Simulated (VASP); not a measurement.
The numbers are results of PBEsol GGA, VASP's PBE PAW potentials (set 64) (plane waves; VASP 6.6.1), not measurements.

VASP ran on this input.

**POSCAR**
```
C
1
    3.5206789321     0.0000000000     0.0000000000
    0.0000000000     2.4900157047     0.0000000000
    0.0000000000     0.0000000000     2.5173098928
C
4
Direct
  0.0002027065   0.0000000000   0.0000000000
  0.2497972935   0.0000000000   0.5000000000
  0.5002027065   0.5000000000   0.5000000000
  0.7497972935   0.5000000000   0.0000000000
```

### INCAR
```
IBRION = 2
LASPH = .True.   ! aspherical one-centre terms
EDIFF = 1E-6
LCHARG = .False.
NSW = 30   ! most ionic steps
PREC = Accurate
GGA = PS   ! PBEsol
SYSTEM = C
ENCUT = 620
SIGMA = 0.05   ! width (eV)
ALGO = Normal
LATTICE_CONSTRAINTS = .FALSE. .FALSE. .TRUE.
EDIFFG = -0.01   ! ionic stop
ISIF = 3   ! ions, shape and volume
LWAVE = .False.
LREAL = .False.   ! projection in real space or not
NELM = 100
ISMEAR = 0   ! Gaussian
```

**KPOINTS**
```
kpoints
0
Gamma
6 9 9
0 0 0
```

POTCAR, in this order: C (PBE.64 set). Program: vasp_std.

The run wrote:

File OSZICAR:
```
       N       E                     dE             d eps       ncg     rms          rms(c)
DAV:   1     0.362824489730E+02    0.36282E+02   -0.99525E+03  2400   0.153E+03
DAV:   2    -0.375308927715E+02   -0.73813E+02   -0.67636E+02  3504   0.229E+02
DAV:   3    -0.399079155528E+02   -0.23770E+01   -0.23627E+01  3100   0.393E+01
DAV:   4    -0.399284407019E+02   -0.20525E-01   -0.20494E-01  2992   0.403E+00
DAV:   5    -0.399287944309E+02   -0.35373E-03   -0.35331E-03  3020   0.475E-01    0.815E+00
DAV:   6    -0.388629987965E+02    0.10658E+01   -0.70082E-01  2636   0.669E+00    0.481E+00
DAV:   7    -0.384926035896E+02    0.37040E+00   -0.79937E-01  2744   0.731E+00    0.101E+00
DAV:   8    -0.384934518522E+02   -0.84826E-03   -0.14798E-02  2952   0.103E+00    0.364E-02
DAV:   9    -0.384934882940E+02   -0.36442E-04   -0.11098E-04  2928   0.103E-01    0.234E-02
DAV:  10    -0.384935049391E+02   -0.16645E-04   -0.11485E-05  2912   0.361E-02    0.283E-03
DAV:  11    -0.384935046314E+02    0.30771E-06   -0.42438E-07  2048   0.559E-03
   1 F= -.38493505E+02 E0= -.38493505E+02  d E =-.384935E+02
```

**OUTCAR**
```
------------------------ aborting loop because EDIFF is reached ----------------------------------------
  FORCE on cell =-STRESS in cart. coord.  units (eV):
  Direction    XX          YY          ZZ          XY          YZ          ZX
  --------------------------------------------------------------------------------------
  Total        1.6127945      1.7815050     -0.0034019      0.0000000      0.0000000      0.0000000
  in kB      117.0912448    129.3398744     -0.2469845      0.0000000      0.0000000      0.0000000
  external PRESSURE =      82.0613782 kB  Pullay stress =       0.0000000 kB
  volume of cell :       22.07
      direct lattice vectors                 reciprocal lattice vectors
     3.520678932  0.000000000  0.000000000     0.284036125  0.000000000  0.000000000
     0.000000000  2.490015705  0.000000000     0.000000000  0.401603893  0.000000000
     0.000000000  0.000000000  2.517309893     0.000000000  0.000000000  0.397249462
 POSITION                                       TOTAL-FORCE (eV/Angst)
 -----------------------------------------------------------------------------------
      0.00071      0.00000      0.00000         0.000161     -0.000000     -0.000000
      0.87946      0.00000      1.25865        -0.000161      0.000000      0.000000
      1.76105      1.24501      1.25865         0.000161     -0.000000     -0.000000
      2.63980      1.24501      0.00000        -0.000161     -0.000000      0.000000
 -----------------------------------------------------------------------------------
    total drift:                                0.000000      0.000000      0.000000
  FREE ENERGIE OF THE ION-ELECTRON SYSTEM (eV)
  ---------------------------------------------------
  free  energy   TOTEN  =       -38.4935046314 eV

  energy  without entropy=      -38.4935046314  energy(sigma->0) =      -38.49350463

 reached required accuracy - stopping structural energy minimisation
```
(Selected blocks of OUTCAR.)

The compound is C in the diamond structure. This is a bulk cell without surfaces or vacuum that stands for a (110) film: it is held at an in-plane strain of -1 % along x and -1 % along y, and only its length along z is free to relax.
